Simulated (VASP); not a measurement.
VASP runs on BeO (atoms displaced from the space group 186 structure) share one base input (PBE GGA, plane waves, VASP's PBE PAW potentials (set 64)) and change the settings named in each case.

KPOINTS:
```
Automatic mesh
0
Gamma
7 7 4
0 0 0
```

### POSCAR
```
BeO
1
    2.6942800000     0.0000000000     0.0000000000
   -1.3471400000     2.3333150000     0.0000000000
    0.0000000000     0.0000000000     4.3760200000
Be O
2 2
Direct
  0.3306250000   0.6657250000  -0.0064530000
  0.6766870000   0.3464000000   0.5004210000
  0.3242790000   0.6611880000   0.3779190000
  0.6684100000   0.3266870000   0.8831140000
```

**INCAR**
```
# general
SYSTEM = BeO
PREC   = Accurate
ENCUT  = 400
LREAL  = F   # projection in real space or not
LASPH  = T   # aspherical one-centre terms

# electronic loop
EDIFF  = 1E-6   # SCF stop (eV)
NELM   = 100
ALGO   = Normal

# smearing
ISMEAR = 0   # Gaussian
SIGMA  = 0.01   # width (eV)

# functional
GGA    = PE

# ions
ISIF   = 2

# output
LWAVE  = F
LCHARG = F
```

POTCAR, in this order: Be O (PBE.64 set). Program: vasp_std.

```
change                                                                                                                                                  E(σ→0) (eV/atom)  pressure (GPa)  largest force (eV/Å)
------------------------------------------------------------------------------------------------------------------------------------------------------  ----------------  --------------  --------------------
base run                                                                                                                                                         -7.1177           -1.49                 0.714
EDIFF = 1E-09, ENCUT = 560, KPOINTS 10×10×6 Γ-centred mesh                                                                                                       -7.1050            4.90                 0.708
ENCUT = 320, GGA removed, SIGMA = 0.2, KPOINTS 6×6×6 Γ-centred mesh, POTCAR Be O (LDA.64 set)                                                                    -7.9118          -43.75                 0.685
ENCUT = 200, KPOINTS 8×8×8 Γ-centred mesh                                                                                                                        -7.2524         -221.97                 0.712
ENCUT = 240, KPOINTS 6×6×6 Γ-centred mesh                                                                                                                        -7.3677         -125.83                 0.762
ENCUT = 240, KPOINTS 3×3×3 Γ-centred mesh                                                                                                                        -7.3764         -123.57                 0.672
ISMEAR = -1, SIGMA = 0.272, KPOINTS 4×4×4 Γ-centred mesh shifted by (0.5, 0.5, 0.5)                                                                              -7.1184           -1.55                 0.718
AEXX = 0.2, AGGAC = 0.81, AGGAX = 0.72, ALDAC = 0.19, GGA = B3, HFRCUT = -1, ISYM = 3, LHFCALC = .TRUE., PRECFOCK = Fast, KPOINTS 4×4×4 Γ-centred mesh           -8.2132           -4.84                 0.744
AEXX = 0.25, HFSCREEN = 0.2, ISYM = 3, LHFCALC = .TRUE., PRECFOCK = Fast, KPOINTS 2×2×2 Γ-centred mesh                                                           -8.1400           -3.95                 0.819
```
 Energies of different potentials or functionals have different zeros.  At 400 eV the pressure carries a Pulay error of several GPa, and at 200 to 320 eV this error makes up most of the large negative pressures, which say nothing about the crystal. Energies at these low cutoffs aren't converged either. The 2×2×2 and 3×3×3 meshes are coarse, so their rows mix the error of the mesh with the effect of the other settings.

Left out are runs that ran out of time, are held back, or changed the cell or the kind of run, fixed moments of cells without a moment, rows past the twelfth, gaps on odd meshes, pressures of charged cells and columns that move by less than the noise.

The structure comes from a computed database's BeO entry; how it stands against other phases isn't given here. The cell was not relaxed at this level, its atoms were moved at random.
